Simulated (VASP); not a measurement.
# Ge13H7 in VASP: further runs

Runs on Ge13H7. Level: PBE. Tasks: single point.

Everything below comes from runs of VASP 6.6.1. Logs are shortened: lines on timing, memory, paths and dates and some standing lists are left out, and cuts for length are marked.

**1. The cell of the first run**

The cell holds a disordered packing, 20 atoms: a = 6.896 Å, b = 7.144 Å, c = 7.209 Å, α = 89.82°, β = 88.17°, γ = 85.76°.

**2. Single point, PBE**

Input file INCAR:

```
ALGO = Normal
EDIFF = 1E-7
ENCUT = 520
GGA = PE
ISIF = 2
ISMEAR = -1
ISYM = 0
LASPH = True
LCHARG = False
LREAL = Auto
LWAVE = False
NBANDS = 110
NELM = 80
PREC = Accurate
SIGMA = 0.2585
```

Input file KPOINTS:

```
Automatic mesh
0
Gamma
  1 1 1
  0.25 0.25 0.25
```

Input file POSCAR:

```
Ge13H7
1.0
    6.8906340000      0.2594100000      0.1123140000
    0.2594100000      7.1389950000      0.0092880000
    0.1123140000      0.0092880000      7.2079550000
H Ge
7 13
Direct
   -0.0799212395      0.6701521306      0.6106437819
    0.4897802523      0.9728879910      0.1089148915
    0.0347304901      0.5804021342      0.6063339053
    0.7781902570      0.8505254589      1.0512130915
    0.2360691834      0.4744225324      0.6156552988
    0.5567537883      0.1390182561      0.4642403502
    0.7404262475     -0.2568422974      1.0784780590
    0.0769973158      0.3405330175      0.9669053501
    0.5781722531      0.1445602700      0.9390925007
    0.0578669948      0.3011024574      0.5376598615
    0.9329665693      0.5446268724      0.2537277631
    0.5999638721      0.7525978241      0.3786895907
    0.6881455475      0.8293953509      0.7676464680
    0.6732878523      0.4856196822      0.9058909098
    0.1233394588      0.9116784820      0.1279485766
    0.7085496112      0.2942341603      0.3570140369
    0.9072831664      0.9420204333      0.3789309052
    0.4337297655      0.3210261803      0.6178796044
    0.3109955369      0.5252205093      0.2044636238
    0.3288530985      0.7208493416      0.6662760720
```

Potentials or basis: VASP PAW PBE potentials, release 64 (H, Ge_d).

The run is started by

```sh
> cat potpaw_PBE.64/H/POTCAR potpaw_PBE.64/Ge_d/POTCAR > POTCAR
> mpirun -np 1 vasp_std > vasp.out
```

OUTCAR:

```text
EDIFF = 1E-7
   ENCUT = 520
   GGA = PE
   ISIF = 2
   ISMEAR = -1
   ISYM = 0
   LASPH = True
   LREAL = Auto
   NELM = 80
   PREC = Accurate

 ion  position               nearest neighbor table
   1  0.920  0.670  0.611-
   2  0.490  0.973  0.109-   9 1.85
   3  0.035  0.580  0.606-
   4  0.778  0.851  0.051-   7 0.85
   5  0.236  0.474  0.616-  18 1.69
   6  0.557  0.139  0.464-  16 1.74  18 1.85
   7  0.740  0.743  0.078-   4 0.85
   8  0.077  0.341  0.967-  11 2.66  19 2.79
   9  0.578  0.145  0.939-   2 1.85  14 2.58  13 2.62  18 2.81
  10  0.058  0.301  0.538-  18 2.69  16 2.78  11 2.80
  11  0.933  0.545  0.254-  16 2.54  19 2.61   8 2.66  12 2.77  10 2.80
  12  0.600  0.753  0.379-  17 2.60  20 2.77  11 2.77
  13  0.688  0.829  0.768-   9 2.62  14 2.66  20 2.77
  14  0.673  0.486  0.906-   9 2.58  13 2.66
  15  0.123  0.912  0.128-  17 2.31
  16  0.709  0.294  0.357-   6 1.74  11 2.54  18 2.62  10 2.78  17 2.78
  17  0.907  0.942  0.379-  15 2.31  12 2.60  16 2.78
  18  0.434  0.321  0.618-   5 1.69   6 1.85  16 2.62  10 2.69   9 2.81  20 2.91
  19  0.311  0.525  0.204-  11 2.61   8 2.79
  20  0.329  0.721  0.666-  12 2.77  13 2.77  18 2.91

IMPORTANT INFORMATION: All symmetrisations will be switched off!
NOSYMM: (Re-)initialisation of all symmetry stuff for point group C_1.

----------------------------------------------------------------------------------------

                                     Primitive cell

  volume of cell :     354.0000

  direct lattice vectors                    reciprocal lattice vectors
     6.890634000  0.259410000  0.112314000     0.145360072 -0.005279018 -0.002258191
     0.259410000  7.138995000  0.009288000    -0.005279018  0.140267691 -0.000098488
     0.112314000  0.009288000  7.207955000    -0.002258191 -0.000098488  0.138770919

  length of vectors
     6.896429867  7.143712580  7.208835966     0.145473427  0.140367029  0.138789327

  position of ions in fractional coordinates (direct lattice)
     0.920078760  0.670152131  0.610643782
     0.489780252  0.972887991  0.108914891
     0.034730490  0.580402134  0.606333905
     0.778190257  0.850525459  0.051213092
     0.236069183  0.474422532  0.615655299
     0.556753788  0.139018256  0.464240350
[... 12 lines left out ...]
     0.310995537  0.525220509  0.204463624
     0.328853098  0.720849342  0.666276072

  ion indices of the primitive-cell ions
   primitive index   ion index
                 1           1
                 2           2
                 3           3
                 4           4
                 5           5
                 6           6
[... 12 lines left out ...]
                19          19
                20          20

----------------------------------------------------------------------------------------

 KPOINTS: Automatic mesh

Automatic generation of k-mesh.
 Grid dimensions read from file:
 generate k-points for:    1    1    1

 Generating k-lattice:

  Cartesian coordinates                     Fractional coordinates (reciprocal lattice)
     0.145360072 -0.005279018 -0.002258191     1.000000000  0.000000000  0.000000000
    -0.005279018  0.140267691 -0.000098488    -0.000000000  1.000000000  0.000000000
    -0.002258191 -0.000098488  0.138770919     0.000000000  0.000000000  1.000000000

  Length of vectors
     0.145473427  0.140367029  0.138789327

  Shift w.r.t. Gamma in fractional coordinates (k-lattice)
     0.250000000  0.250000000  0.250000000

 Subroutine IBZKPT returns following result:
 ===========================================

 Found      1 irreducible k-points:

 Following reciprocal coordinates:
            Coordinates               Weight
  0.250000  0.250000  0.250000      2.000000
   k-points           NKPTS =      1   k-points in BZ     NKDIM =      1   number of bands    NBANDS=    110
   number of dos      NEDOS =    301   number of ions     NIONS =     20
   total plane-waves  NPLWV = 157464
   dimension x,y,z NGX =    54 NGY =   54 NGZ =   54
   dimension x,y,z NGXF=   108 NGYF=  108 NGZF=  108
   ions per type =               7  13
   NGX,Y,Z   is equivalent  to a cutoff of  13.02, 12.57, 12.45 a.u.
   NGXF,Y,Z  is equivalent  to a cutoff of  26.03, 25.13, 24.91 a.u.
 SYSTEM =  unknown system
   PREC   = accura    normal or accurate (medium, high low for compatibility)
   ISTART =      0    job   : 0-new  1-cont  2-samecut
   ICHARG =      2    charge: 1-file 2-atom 10-const
   ISPIN  =      1    spin polarized calculation?
   LNONCOLLINEAR =      F non collinear calculations
   LSORBIT =      F    spin-orbit coupling
   LASPH  =      T    aspherical Exc in radial PAW
   ENCUT  =  520.0 eV  38.22 Ry    6.18 a.u.  12.82 13.28 13.40*2*pi/ulx,y,z
   NELM   =     80;   NELMIN=  2; NELMDL= -5     # of ELM steps
   EDIFF  = 0.1E-06   stopping-criterion for ELM
   LREAL  =      T    real-space projection
   EDIFFG = 0.1E-05   stopping-criterion for IOM
   NSW    =      0    number of steps for IOM
   IBRION =     -1    ionic relax: 0-MD 1-quasi-New 2-CG
   NFREE  =      0    steps in history (QN), initial steepest desc. (CG)
   ISIF   =      2    stress and relaxation
   ISYM   =      0    0-nonsym 1-usesym 2-fastsym
   POTIM  = 0.5000    time-step for ionic-motion
   TEBEG  =    0.0;   TEEND  =   0.0 temperature during run
   PSTRESS=    0.0 pullay stress
   NELECT =     189.0000    total number of electrons
   NUPDOWN=      -1.0000    fix difference up-down
   EMIN   =  10.00;   EMAX   =-10.00  energy-range for DOS
   EFERMI =   0.00;   METHOD = LEGACY
   ISMEAR =    -1;   SIGMA  =   0.26  broadening in eV -4-tet -1-fermi 0-gaus
   EFERMI_NEDOS =   21; number of points for ismear=-14 and -15
   IALGO  =     38    algorithm
   IMIX   =      4    mixing-type and parameters
     AMIX     =   0.40;   BMIX     =  1.00
     AMIX_MAG =   1.60;   BMIX_MAG =  1.00
  volume/ion in A,a.u.               =      17.70       119.45
  Fermi-wavevector in a.u.,A,eV,Ry     =   1.328091  2.509727 23.998288  1.763824
  Thomas-Fermi vector in A             =   2.457354
   LORBIT       =      0    0 simple, 1 ext, 2 COOP (PROOUT), +10 PAW based schemes
   GGA     = PE    functional components
   LHFCALC =     F    Hartree Fock is set to
   AEXX    =    0.0000 exact exchange contribution
   IVDW    =     0    specifies the selected vdW correction
   LEPSILON=     F    determine dielectric tensor
   LRPA    =     F    only Hartree local field effects (RPA)
 non-spin polarized calculation
  energy-cutoff  :      520.00
  volume of cell :      354.00
 maximum number of plane-waves:      9531
 NGX is ok and might be reduce to    54
   NGX = 25   NGY = 27   NGZ = 27

 number of electron     188.9999982 magnetization

 Free energy of the ion-electron system (eV)
  ---------------------------------------------------
  ext. energy  EPLUGINS =         0.00000000
  ---------------------------------------------------
  free energy    TOTEN  =       -71.75876773 eV

  energy without entropy =      -70.19133726  energy(sigma->0) =      -70.97505250

 E-fermi :   3.6757     XC(G=0):  -9.6240

 val. band max:        3.4396307562   @ k =   0.2500   0.2500   0.2500
 cond. band min:       3.6793911257   @ k =   0.2500   0.2500   0.2500
 fundamental gap:      0.2397603695
 Fermi energy:         3.6756609883

 k-point     1 :       0.2500    0.2500    0.2500
  band No.  band energies     occupation
      1     -21.1662      2.00000
      2     -21.0973      2.00000
      3     -21.0939      2.00000
      4     -21.0917      2.00000
      5     -21.0830      2.00000
      6     -21.0752      2.00000
[... 98 lines left out ...]
    105       6.3797      0.00006
    106       6.7292      0.00001
 [bands above 106 left out]

------------------------ aborting loop because EDIFF is reached ----------------------------------------

  FORCE on cell =-STRESS in cart. coord.  units (eV):
  Direction    XX          YY          ZZ          XY          YZ          ZX
  --------------------------------------------------------------------------------------
  -------------------------------------------------------------------------------------
  Total        0.0538409     -0.9672649     -1.4122066      1.8224279      4.5403582     -1.2279645
  in kB        0.2436800     -4.3777678     -6.3915404      8.2481710     20.5493180     -5.5576747
  external PRESSURE =      -3.5085427 kB  Pullay stress =       0.0000000 kB

 VOLUME and BASIS-vectors are now :
 -----------------------------------------------------------------------------
  energy-cutoff  :      520.00
  volume of cell :      354.00
      direct lattice vectors                 reciprocal lattice vectors
     6.890634000  0.259410000  0.112314000     0.145360072 -0.005279018 -0.002258191
     0.259410000  7.138995000  0.009288000    -0.005279018  0.140267691 -0.000098488
     0.112314000  0.009288000  7.207955000    -0.002258191 -0.000098488  0.138770919

 POSITION                                       TOTAL-FORCE (eV/Angst)
 -----------------------------------------------------------------------------------
      6.58235      5.02856      4.51105         1.238986     -0.725414      0.319749
      3.63951      7.07351      0.84910        -0.090632      0.530880     -0.188026
      0.45798      4.15813      4.37972        -1.481601      1.085310     -0.078444
      5.58861      6.27424      0.46444        -0.016936     -0.505213      0.073983
      1.81888      3.45386      4.46854        -0.130229      0.978781      0.048155
      3.92459      1.14119      3.41005        -0.120828     -0.521888     -0.032396
[... 12 lines left out ...]
      2.30217      3.83212      1.51357         0.701677      0.128130     -0.076777
      2.52783      5.23764      4.84612         0.531893      0.409274      0.260564
 -----------------------------------------------------------------------------------
    total drift:                                0.000737     -0.000547     -0.003919

  FREE ENERGIE OF THE ION-ELECTRON SYSTEM (eV)
  ---------------------------------------------------
  free  energy   TOTEN  =       -71.7587677337 eV

  energy  without entropy=      -70.1913372597  energy(sigma->0) =      -70.97505250
```

Run time: 53 s. Hardware: 1 thread of AMD EPYC 9R45 (Zen 5), shared host; peak memory 0.35 GiB.

What came out:

```
Free energy            : -71.7588 eV
Pressure               : -0.4 GPa
Largest force          : 2.392 eV/Å
Band gap on the k mesh : zero (an odd number of electrons rules out a gap without spin polarisation)
```

Forces in eV/Å, atoms in the order of the input:
```
H    1.239 -0.725  0.320
H   -0.091  0.531 -0.188
H   -1.482  1.085 -0.078
H   -0.017 -0.505  0.074
H   -0.130  0.979  0.048
H   -0.121 -0.522 -0.032
H    0.201  0.452 -0.292
Ge  -0.282 -0.383 -0.271
Ge  -0.565 -0.400  0.350
Ge  -0.459 -0.538 -0.185
Ge  -0.063 -0.202  0.169
Ge  -0.579  0.140  0.129
Ge   0.046 -0.143 -1.143
Ge  -0.094 -0.326  0.385
Ge   1.293  0.068 -1.485
Ge   0.305 -0.416 -1.129
Ge  -0.999  0.979  1.940
Ge   0.565 -0.611  1.206
Ge   0.702  0.128 -0.077
Ge   0.532  0.409  0.261
```

Levels at points of the mesh, in eV from the Fermi level:
| k point | band 92 | band 93 | band 94 | band 95 | band 96 | band 97 |
| --- | --- | --- | --- | --- | --- | --- |
| (0.25, 0.25, 0.25) | -0.96 | -0.52 | -0.24 | 0.00 | 0.20 | 0.69 |

Caveat: the k points lie up to 0.91 Å⁻¹ apart, too coarse for converged energies and pressures of a metal; the atoms stand as in a frame of molecular dynamics.

**3. Single point, PBE**

Input file INCAR:

```
PREC = Accurate ; ENCUT = 520
EDIFF = 1E-7 ; ISMEAR = -1
SIGMA = 0.2585 ; LREAL = Auto
LASPH = True ; NELM = 60
ALGO = Normal ; ISIF = 2
LWAVE = False ; LCHARG = False
GGA = PE ; ISYM = 0
NBANDS = 110
```

KPOINTS is that of step 2.

Input file POSCAR:

```
Ge13H7
1.0
    6.8906340000      0.2594100000      0.1123140000
    0.2594100000      7.1389950000      0.0092880000
    0.1123140000      0.0092880000      7.2079550000
H Ge
7 13
Direct
    0.0310167484      0.6958009579      0.6137365987
    0.3212188603      1.0796688706     -0.0429643830
   -0.0892435281      0.6751977284      0.5943644295
    0.6555480363      0.9061580596      1.0044602639
    0.5007887623      0.5847221963      0.8747363866
    0.5499680810      0.1259448679      0.4532728227
    0.7597586938     -0.1844556941      0.9641768971
    0.1010698647      0.3340446522      0.9658015113
    0.5319750536      0.1980946266      1.0131139624
    0.0915353899      0.3044278085      0.5117573249
    0.9926534767      0.5613368758      0.2429599547
    0.5680955716      0.7499293317      0.3464231631
    0.7130760347      0.8365331973      0.7486685000
    0.7239396048      0.5014930404      0.9610808586
    0.1338139749      0.8952571226      0.1105937355
    0.7366435739      0.2629058147      0.3909338702
    0.9900905263      0.9638060276      0.4116284220
    0.4249956920      0.3131820208      0.6221992506
    0.3501509487      0.5242930383      0.2069297759
    0.3537336884      0.7413360684      0.6796359335
```

Potentials or basis: VASP PAW PBE potentials, release 64 (H, Ge_d).

The run is started by

```sh
> cat potpaw_PBE.64/H/POTCAR potpaw_PBE.64/Ge_d/POTCAR > POTCAR
> mpirun -np 1 vasp_std > vasp.out
```

Wall time 53 s (1 thread of AMD EPYC 9R45 (Zen 5), shared host); peak memory 0.35 GiB.

The run converged. Its results:

| Item | Value |
| --- | --- |
| Free energy | -71.1494 eV |
| Pressure | 0.1 GPa |
| Largest force | 2.537 eV/Å |
| Band gap on the k mesh | zero (an odd number of electrons rules out a gap without spin polarisation) |

Forces in eV/Å, atoms in the order of the input:
```
H   -0.891 -0.648 -0.253
H    0.040  0.110  0.285
H    1.739 -0.250  0.278
H    0.168  0.403  0.493
H   -0.347 -0.008 -0.153
H   -0.087 -0.392  0.033
H   -0.150 -0.242  1.889
Ge  -0.275 -0.503 -0.456
Ge  -0.265 -0.843 -0.454
Ge  -0.035  0.111 -0.085
Ge  -1.393  0.121  0.465
Ge   0.369  0.165 -0.252
Ge  -0.756  1.178 -2.116
Ge   0.255 -0.010  0.295
Ge   0.676  0.226 -0.773
Ge  -0.086  0.138 -1.199
Ge  -0.376  0.737  0.600
Ge   0.466  0.742  0.875
Ge   0.856 -0.520  0.048
Ge   0.090 -0.516  0.479
```

Stress tensor (GPa, compression positive):
```
 1.67  1.37 -0.15
 1.37 -1.14  1.31
-0.15  1.31 -0.17
```

Levels at points of the mesh, in eV from the Fermi level:
| k point | band 92 | band 93 | band 94 | band 95 | band 96 | band 97 | band 98 | band 99 |
| --- | --- | --- | --- | --- | --- | --- | --- | --- |
| (0.25, 0.25, 0.25) | -0.66 | -0.42 | -0.29 | -0.13 | 0.21 | 0.68 | 0.81 | 1.33 |

Caveat: the k points lie up to 0.91 Å⁻¹ apart, too coarse for converged energies and pressures of a metal; the atoms stand as in a frame of molecular dynamics.

(Part 1 of 2 ends here.)
